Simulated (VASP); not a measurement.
Output of a VASP run:

OSZICAR:
```
       N       E                     dE             d eps       ncg     rms          rms(c)
DAV:   1     0.278651907604E+03    0.27865E+03   -0.13215E+04  1470   0.154E+03
DAV:   2    -0.157011837537E+02   -0.29435E+03   -0.28875E+03  1494   0.477E+02
DAV:   3    -0.521114401906E+02   -0.36410E+02   -0.35849E+02  2367   0.156E+02
DAV:   4    -0.538573046921E+02   -0.17459E+01   -0.17395E+01  2266   0.319E+01
DAV:   5    -0.539022242934E+02   -0.44920E-01   -0.44823E-01  2288   0.581E+00    0.148E+01
DAV:   6    -0.474933156083E+02    0.64089E+01   -0.35758E+01  2128   0.129E+02    0.104E+01
DAV:   7    -0.438454232648E+02    0.36479E+01   -0.92977E+00  1924   0.100E+02    0.646E+00
DAV:   8    -0.441781567154E+02   -0.33273E+00   -0.20503E+00  2346   0.124E+01    0.301E+00
DAV:   9    -0.441191878225E+02    0.58969E-01   -0.25055E-01  2407   0.133E+01    0.963E-01
DAV:  10    -0.441030539370E+02    0.16134E-01   -0.25844E-01  2257   0.672E+00    0.487E-01
DAV:  11    -0.441928547941E+02   -0.89801E-01   -0.53315E-02  2048   0.232E+00    0.304E-01
DAV:  12    -0.441938852665E+02   -0.10305E-02   -0.93080E-03  2356   0.187E+00    0.193E-01
DAV:  13    -0.441944200668E+02   -0.53480E-03   -0.21839E-03  2243   0.341E-01    0.142E-01
DAV:  14    -0.441936893918E+02    0.73068E-03   -0.16487E-03  1870   0.332E-01    0.714E-02
DAV:  15    -0.441947467785E+02   -0.10574E-02   -0.10648E-03  2201   0.362E-01    0.261E-02
DAV:  16    -0.441947186685E+02    0.28110E-04   -0.18139E-04  2359   0.192E-01    0.146E-02
DAV:  17    -0.441947726909E+02   -0.54022E-04   -0.56188E-05  2069   0.771E-02    0.118E-02
DAV:  18    -0.441947472317E+02    0.25459E-04   -0.13948E-05  1933   0.358E-02    0.360E-03
DAV:  19    -0.441947578991E+02   -0.10667E-04   -0.13312E-06  2362   0.168E-02    0.165E-03
DAV:  20    -0.441947558806E+02    0.20185E-05   -0.13885E-07  1238   0.871E-03    0.128E-03
DAV:  21    -0.441947609645E+02   -0.50839E-05   -0.22745E-07  1408   0.835E-03    0.420E-04
DAV:  22    -0.441947598726E+02    0.10918E-05   -0.43159E-08  1200   0.358E-03    0.390E-04
DAV:  23    -0.441947596328E+02    0.23987E-06   -0.13161E-08  1185   0.187E-03    0.149E-04
DAV:  24    -0.441947604471E+02   -0.81435E-06   -0.87783E-09  1185   0.165E-03    0.104E-04
DAV:  25    -0.441947598843E+02    0.56284E-06   -0.34709E-09  1150   0.680E-04    0.650E-05
DAV:  26    -0.441947601620E+02   -0.27768E-06   -0.14445E-09  1130   0.560E-04    0.666E-05
DAV:  27    -0.441947602442E+02   -0.82227E-07   -0.76611E-10  1125   0.551E-04
   1 F= -.44194760E+02 E0= -.44194760E+02  d E =0.000000E+00
       N       E                     dE             ncg
       N       E                     dE             ncg
```

File OUTCAR:
```
------------------------ aborting loop because EDIFF is reached ----------------------------------------
  FORCE on cell =-STRESS in cart. coord.  units (eV):
  Direction    XX          YY          ZZ          XY          YZ          ZX
  --------------------------------------------------------------------------------------
  Total       -0.0556321     -0.0556321      0.0816796      0.0000000     -0.0000000      0.0000000
  in kB       -1.2303474     -1.2303474      1.8064094      0.0000000     -0.0000000      0.0000000
  external PRESSURE =      -0.2180951 kB  Pullay stress =       0.0000000 kB
  volume of cell :       72.44
      direct lattice vectors                 reciprocal lattice vectors
     3.737757306  0.000000000  0.000000000     0.267540110  0.154464354  0.000000000
    -1.868878653  3.236992782  0.000000000     0.000000000  0.308928709  0.000000000
     0.000000000  0.000000000  5.987631742     0.000000000  0.000000000  0.167010939
 POSITION                                       TOTAL-FORCE (eV/Angst)
 -----------------------------------------------------------------------------------
      0.00000      0.00000      0.01489         0.000000     -0.000000     -0.008723
     -0.00000      2.15800      2.39963        -0.000000     -0.000000     -0.003106
      1.86888      1.07900      1.56740        -0.000000      0.000000      0.010834
     -0.00000      2.15800      4.65698         0.000000      0.000000      0.000995
 -----------------------------------------------------------------------------------
    total drift:                                0.000764     -0.000441     -0.010469
  FREE ENERGIE OF THE ION-ELECTRON SYSTEM (eV)
  ---------------------------------------------------
  free  energy   TOTEN  =       -44.1947602442 eV

  energy  without entropy=      -44.1947602442  energy(sigma->0) =      -44.19476024

 total charge

# of ion       s       p       d       tot
------------------------------------------
    1        2.173   6.160   0.979   9.312
    2        0.367   0.390   9.283  10.040
    3        1.297   2.477   0.000   3.775
    4        1.309   2.495   0.000   3.804
--------------------------------------------------
tot          5.146  11.522  10.263  26.930
```
(Selected blocks of OUTCAR.)

**POSCAR**
```
ScCuS2
1
    3.7377573058     0.0000000000     0.0000000000
   -1.8688786529     3.2369927822     0.0000000000
    0.0000000000     0.0000000000     5.9876317424
Sc Cu S
1 1 2
Direct
  0.0000000000   0.0000000000   0.0024867182
  0.3333330000   0.6666670000   0.4007643737
  0.6666670000   0.3333330000   0.2617722176
  0.3333330000   0.6666670000   0.7777666905
```

Task: Reconstruct the remaining input files.

Result: This is not unique; one that fits is the input of the run itself, r2SCAN meta-GGA, plane waves, VASP's PBE PAW potentials (set 64).

**KPOINTS_OPT**
```
k-points along high-symmetry lines
6
Line-mode
Reciprocal
  0.000000   0.000000   0.000000 ! GAMMA
  0.500000   0.000000   0.000000 ! M

  0.500000   0.000000   0.000000 ! M
  0.333333   0.333333   0.000000 ! K

  0.333333   0.333333   0.000000 ! K
  0.000000   0.000000   0.000000 ! GAMMA

  0.000000   0.000000   0.000000 ! GAMMA
  0.000000   0.000000   0.500000 ! A

  0.000000   0.000000   0.500000 ! A
  0.500000   0.000000   0.500000 ! L

  0.500000   0.000000   0.500000 ! L
  0.333333   0.333333   0.500000 ! H

  0.333333   0.333333   0.500000 ! H
  0.000000   0.000000   0.500000 ! A

  0.500000   0.000000   0.500000 ! L
  0.500000   0.000000   0.000000 ! M

  0.333333   0.333333   0.500000 ! H
  0.333333   0.333333   0.000000 ! K
```

**INCAR**
```
ALGO = Normal
EDIFF = 1E-7
ENCUT = 400
ISIF = 2
ISMEAR = -5
LASPH = .True.
LCHARG = .False.
LMAXMIX = 4
LMIXTAU = .True.
LORBIT = 11
LREAL = .False.
LWAVE = .False.
METAGGA = R2SCAN
NEDOS = 601
NELM = 100
PREC = Accurate
SYSTEM = ScCuS2
```

**KPOINTS**
```
Automatic mesh
0
Gamma
8 8 4
0 0 0
```

POTCAR, in this order: Sc_sv Cu S (PBE.64 set). Program: vasp_std.

The structure comes from a computed database's ScCuS2 entry (P3m1); how it stands against other phases isn't given here. It was relaxed first.
